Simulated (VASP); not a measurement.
# ThSO (P4/nmm) in VASP: relaxation of the atoms with PBEsol

Aim: the relaxation of the atoms of ThSO with PBEsol.

Program: VASP 6.6.1. These are calculated values, not measurements. Logs are shortened: lines on timing, memory, paths and dates and some standing lists are left out, and cuts for length are marked.

**1. The cell of the first run**

It takes space group P4/nmm (No. 129, tetragonal). Conventional cell: a = 3.937 Å, b = 3.937 Å, c = 6.695 Å, α = 90.00°, β = 90.00°, γ = 90.00°. Th (site symmetry 4mm) has 4 O at 2.38 Å and 5 S at 2.93 to 2.99 Å within 3.1 Å. O (site symmetry -4m2) has 4 Th at 2.38 Å and 4 O at 2.78 Å and 4 S at 3.12 Å within 3.2 Å. S (site symmetry 4mm) has 6 Th at 2.93 to 3.76 Å and 4 O at 3.12 Å and 8 S at 3.34 to 3.94 Å within 4.0 Å.

**2. Relaxation of the atoms, PBEsol**

Contents of INCAR:

```
  ALGO = Normal
  EDIFF = 1E-7
  EDIFFG = -0.001
  ENCUT = 520
  GGA = PS
  GGA_COMPAT = False
  IBRION = 2
  ISIF = 2
  ISMEAR = 0
  LASPH = True
  LCHARG = False
  LMAXMIX = 6
  LREAL = False
  LWAVE = False
  NELM = 200
  NELMIN = 4
  NSW = 60
  PREC = Accurate
  SIGMA = 0.05
```

Contents of KPOINTS:

```
k-points
0
Gamma
  6 6 4
```

Contents of POSCAR:

```
ThSO
1.0
    3.9365859922      0.0000000000      0.0000000000
    0.0000000000      3.9365859922      0.0000000000
    0.0000000000      0.0000000000      6.6952349663
Th O S
2 2 2
Direct
    0.5000000000      0.0000000000      0.2003125906
    0.0000000000      0.5000000000      0.7996874094
    0.0000000000      0.0000000000      0.0000000000
    0.5000000000      0.5000000000      0.0000000000
    0.5000000000      0.0000000000      0.6381301728
    0.0000000000      0.5000000000      0.3618698272
```

Potentials or basis: VASP PAW PBE potentials, release 64 (Th, O, S).

On the command line:

```
cat potpaw_PBE.64/Th/POTCAR potpaw_PBE.64/O/POTCAR potpaw_PBE.64/S/POTCAR > POTCAR
mpirun -np 1 vasp_std > vasp.out
```

OUTCAR:

```text
EDIFF = 1E-7
   EDIFFG = -0.001
   ENCUT = 520
   GGA = PS
   IBRION = 2
   ISIF = 2
   ISMEAR = 0
   LASPH = True
   LREAL = False
   NELM = 200
   NELMIN = 4
   NSW = 60
   PREC = Accurate

 ion  position               nearest neighbor table
   1  0.500  0.000  0.200-   3 2.38   4 2.38   4 2.38   3 2.38   5 2.93   6 2.99   6 2.99   6 2.99
                             6 2.99
   2  0.000  0.500  0.800-   3 2.38   4 2.38   3 2.38   4 2.38   6 2.93   5 2.99   5 2.99   5 2.99
                             5 2.99
   3  0.000  0.000  0.000-   1 2.38   2 2.38   2 2.38   1 2.38
   4  0.500  0.500  0.000-   1 2.38   2 2.38   1 2.38   2 2.38
   5  0.500  0.000  0.638-   1 2.93   2 2.99   2 2.99   2 2.99   2 2.99
   6  0.000  0.500  0.362-   2 2.93   1 2.99   1 2.99   1 2.99   1 2.99

  LATTYP: Found a simple tetragonal cell.
 ALAT       =     3.9365859922
 C/A-ratio  =     1.7007719327

  Lattice vectors:

 A1 = (   3.9365859922,   0.0000000000,   0.0000000000)
 A2 = (   0.0000000000,   3.9365859922,   0.0000000000)
 A3 = (   0.0000000000,   0.0000000000,   6.6952349663)

Analysis of symmetry for initial positions (statically):
=====================================================================
 Subroutine PRICEL returns:
 Original cell was already a primitive cell.

 Routine SETGRP: Setting up the symmetry group for a
 simple tetragonal supercell.

 Subroutine GETGRP returns: Found 16 space group operations
 (whereof  8 operations were pure point group operations)
 out of a pool of 16 trial point group operations.

The static configuration has the point symmetry D_2d.
 The point group associated with its full space group is D_4h.

Analysis of symmetry for dynamics (positions and initial velocities):
=====================================================================
 Subroutine PRICEL returns:
 Original cell was already a primitive cell.

 Routine SETGRP: Setting up the symmetry group for a
 simple tetragonal supercell.

 Subroutine GETGRP returns: Found 16 space group operations
 (whereof  8 operations were pure point group operations)
 out of a pool of 16 trial point group operations.

The dynamic configuration has the point symmetry D_2d.
 The point group associated with its full space group is D_4h.

 Subroutine INISYM returns: Found 16 space group operations
 (whereof  8 operations are pure point group operations),
 and found     1 'primitive' translations

----------------------------------------------------------------------------------------

                                     Primitive cell

  volume of cell :     103.7541

  direct lattice vectors                    reciprocal lattice vectors
     3.936585992  0.000000000  0.000000000     0.254027221  0.000000000  0.000000000
     0.000000000  3.936585992  0.000000000     0.000000000  0.254027221  0.000000000
     0.000000000  0.000000000  6.695234966     0.000000000  0.000000000  0.149359956

  length of vectors
     3.936585992  3.936585992  6.695234966     0.254027221  0.254027221  0.149359956

  position of ions in fractional coordinates (direct lattice)
     0.500000000  0.000000000  0.200312591
     0.000000000  0.500000000  0.799687409
     0.000000000  0.000000000  0.000000000
     0.500000000  0.500000000  0.000000000
     0.500000000  0.000000000  0.638130173
     0.000000000  0.500000000  0.361869827

  ion indices of the primitive-cell ions
   primitive index   ion index
                 1           1
                 2           2
                 3           3
                 4           4
                 5           5
                 6           6

----------------------------------------------------------------------------------------

 KPOINTS: k-points

Automatic generation of k-mesh.
 Grid dimensions read from file:
 generate k-points for:    6    6    4

 Generating k-lattice:

  Cartesian coordinates                     Fractional coordinates (reciprocal lattice)
     0.042337870  0.000000000  0.000000000     0.166666667  0.000000000  0.000000000
     0.000000000  0.042337870  0.000000000     0.000000000  0.166666667  0.000000000
     0.000000000  0.000000000  0.037339989     0.000000000  0.000000000  0.250000000

  Length of vectors
     0.042337870  0.042337870  0.037339989

  Shift w.r.t. Gamma in fractional coordinates (k-lattice)
     0.000000000  0.000000000  0.000000000

 Subroutine IBZKPT returns following result:
 ===========================================

 Found     30 irreducible k-points:

 Following reciprocal coordinates:
            Coordinates               Weight
  0.000000  0.000000  0.000000      1.000000
  0.166667  0.000000  0.000000      4.000000
  0.333333  0.000000  0.000000      4.000000
  0.500000  0.000000  0.000000      2.000000
  0.166667  0.166667  0.000000      4.000000
  0.333333  0.166667  0.000000      8.000000
[... 16 lines left out ...]
  0.333333  0.000000  0.500000      4.000000
  0.500000  0.000000  0.500000      2.000000
 [... further k-points ...]
   k-points           NKPTS =     30   k-points in BZ     NKDIM =     30   number of bands    NBANDS=     28
   number of dos      NEDOS =    301   number of ions     NIONS =      6
   total plane-waves  NPLWV =  45000
   dimension x,y,z NGX =    30 NGY =   30 NGZ =   50
   dimension x,y,z NGXF=    60 NGYF=   60 NGZF=  100
   ions per type =               2   2   2
   NGX,Y,Z   is equivalent  to a cutoff of  12.67, 12.67, 12.42 a.u.
   NGXF,Y,Z  is equivalent  to a cutoff of  25.34, 25.34, 24.83 a.u.
 SYSTEM =  unknown system
   PREC   = accura    normal or accurate (medium, high low for compatibility)
   ISTART =      0    job   : 0-new  1-cont  2-samecut
   ICHARG =      2    charge: 1-file 2-atom 10-const
   ISPIN  =      1    spin polarized calculation?
   LNONCOLLINEAR =      F non collinear calculations
   LSORBIT =      F    spin-orbit coupling
   LASPH  =      T    aspherical Exc in radial PAW
   ENCUT  =  520.0 eV  38.22 Ry    6.18 a.u.   7.32  7.32 12.45*2*pi/ulx,y,z
   NELM   =    200;   NELMIN=  4; NELMDL= -5     # of ELM steps
   EDIFF  = 0.1E-06   stopping-criterion for ELM
   LREAL  =      F    real-space projection
   EDIFFG = -.1E-02   stopping-criterion for IOM
   NSW    =     60    number of steps for IOM
   IBRION =      2    ionic relax: 0-MD 1-quasi-New 2-CG
   NFREE  =      1    steps in history (QN), initial steepest desc. (CG)
   ISIF   =      2    stress and relaxation
   ISYM   =      2    0-nonsym 1-usesym 2-fastsym
   POTIM  = 0.5000    time-step for ionic-motion
   TEBEG  =    0.0;   TEEND  =   0.0 temperature during run
   PSTRESS=    0.0 pullay stress
   NELECT =      48.0000    total number of electrons
   NUPDOWN=      -1.0000    fix difference up-down
   EMIN   =  10.00;   EMAX   =-10.00  energy-range for DOS
   EFERMI =   0.00;   METHOD = LEGACY
   ISMEAR =     0;   SIGMA  =   0.05  broadening in eV -4-tet -1-fermi 0-gaus
   EFERMI_NEDOS =   21; number of points for ismear=-14 and -15
   IALGO  =     38    algorithm
   IMIX   =      4    mixing-type and parameters
     AMIX     =   0.40;   BMIX     =  1.00
     AMIX_MAG =   1.60;   BMIX_MAG =  1.00
  volume/ion in A,a.u.               =      17.29       116.69
  Fermi-wavevector in a.u.,A,eV,Ry     =   1.266155  2.392686 21.812153  1.603148
  Thomas-Fermi vector in A             =   2.399370
   LORBIT       =      0    0 simple, 1 ext, 2 COOP (PROOUT), +10 PAW based schemes
   GGA     = PS    functional components
   LHFCALC =     F    Hartree Fock is set to
   AEXX    =    0.0000 exact exchange contribution
   IVDW    =     0    specifies the selected vdW correction
   LEPSILON=     F    determine dielectric tensor
   LRPA    =     F    only Hartree local field effects (RPA)
 conjugate gradient relaxation of ions
 non-spin polarized calculation
 Gauss-broadening in eV      SIGMA  =   0.05
  energy-cutoff  :      520.00
  volume of cell :      103.75
 maximum number of plane-waves:      2825
 NGX is ok and might be reduce to    30
   NGX = 15   NGY = 15   NGZ = 25

--------------------------------------- Ionic step        1  -------------------------------------------

 number of electron      47.9999995 magnetization

 Free energy of the ion-electron system (eV)
  ---------------------------------------------------
  ext. energy  EPLUGINS =         0.00000000
  ---------------------------------------------------
  free energy    TOTEN  =       -54.06917096 eV

  energy without entropy =      -54.06917096  energy(sigma->0) =      -54.06917096

------------------------ aborting loop because EDIFF is reached ----------------------------------------

  FORCE on cell =-STRESS in cart. coord.  units (eV):
  Direction    XX          YY          ZZ          XY          YZ          ZX
  --------------------------------------------------------------------------------------
  -------------------------------------------------------------------------------------
  Total        0.1829698      0.1829698      0.1887231      0.0000000      0.0000000      0.0000000
  in kB        2.8254310      2.8254310      2.9142736      0.0000000      0.0000000      0.0000000
  external PRESSURE =       2.8550452 kB  Pullay stress =       0.0000000 kB
[... 185 lines left out ...]
  energy  without entropy=      -54.0692876616  energy(sigma->0) =      -54.06928766

--------------------------------------- Ionic step        6  -------------------------------------------

 number of electron      47.9999995 magnetization

 Free energy of the ion-electron system (eV)
  ---------------------------------------------------
  ext. energy  EPLUGINS =         0.00000000
  ---------------------------------------------------
  free energy    TOTEN  =       -54.06928825 eV

  energy without entropy =      -54.06928825  energy(sigma->0) =      -54.06928825

 E-fermi :   6.9824     XC(G=0): -11.3443

 val. band max:        6.7611142379   @ k =   0.0000   0.0000   0.0000
 cond. band min:       7.6687512781   @ k =   0.0000   0.0000   0.0000
 fundamental gap:      0.9076370402
 Fermi energy:         6.9823724450

 k-point     1 :       0.0000    0.0000    0.0000
  band No.  band energies     occupation
      1     -31.6688      2.00000
      2     -31.5699      2.00000
      3     -13.1959      2.00000
      4     -11.1214      2.00000
      5      -9.8039      2.00000
      6      -9.8039      2.00000
[... 733 lines left out ...]
     27      10.2840      0.00000
     28      10.2840      0.00000

 [... further k-points ...]
[... 5 lines left out ...]
  --------------------------------------------------------------------------------------
  -------------------------------------------------------------------------------------
  Total        0.1406903      0.1406903      0.1442808      0.0000000      0.0000000      0.0000000
  in kB        2.1725477      2.1725477      2.2279933      0.0000000      0.0000000      0.0000000
  external PRESSURE =       2.1910296 kB  Pullay stress =       0.0000000 kB
[... 21 lines left out ...]
  FREE ENERGIE OF THE ION-ELECTRON SYSTEM (eV)
  ---------------------------------------------------
  free  energy   TOTEN  =       -54.0692882507 eV

  energy  without entropy=      -54.0692882507  energy(sigma->0) =      -54.06928825

 reached required accuracy - stopping structural energy minimisation
```

Wall time 9.9 min (1 thread of Intel Xeon 8259CL, shared host); peak memory 0.27 GiB.

Results:

| Item | Value |
| --- | --- |
| Free energy | -54.0693 eV |
| Energy gained by relaxing | 0.0 meV/atom |
| Ionic steps | 6 |
| Pressure after relaxing | 0.2 GPa |
| Band gap on the k mesh | 0.91 eV |

The path:
| step | energy change (eV) | largest force (eV/Å) | pressure (GPa) |
| --- | --- | --- | --- |
| 1 | 0.0000 | 0.0540 | 0.29 |
| 2 | -0.0001 | 0.0117 | 0.21 |
| 3 | -0.0001 | 0.0043 | 0.22 |
| 4 | -0.0001 | 0.0043 | 0.22 |
| 5 | -0.0001 | 0.0025 | 0.22 |
| 6 | -0.0001 | 0.0007 | 0.22 |

Final structure:
```
Th O S
1.0
     3.93659    0.00000    0.00000
     0.00000    3.93659    0.00000
     0.00000    0.00000    6.69523
Th O S
2 2 2
Direct
  0.50000 0.00000 0.20064
  0.00000 0.50000 0.79936
  0.00000 0.00000 0.00000
  0.50000 0.50000 0.00000
  0.50000 0.00000 0.63804
  0.00000 0.50000 0.36196
```

Caveat: the PAW data sets were made with another functional, which shifts forces and pressure a little; spin-orbit coupling is left out, which moves the levels of the heavy elements. A k mesh can miss the band edges.
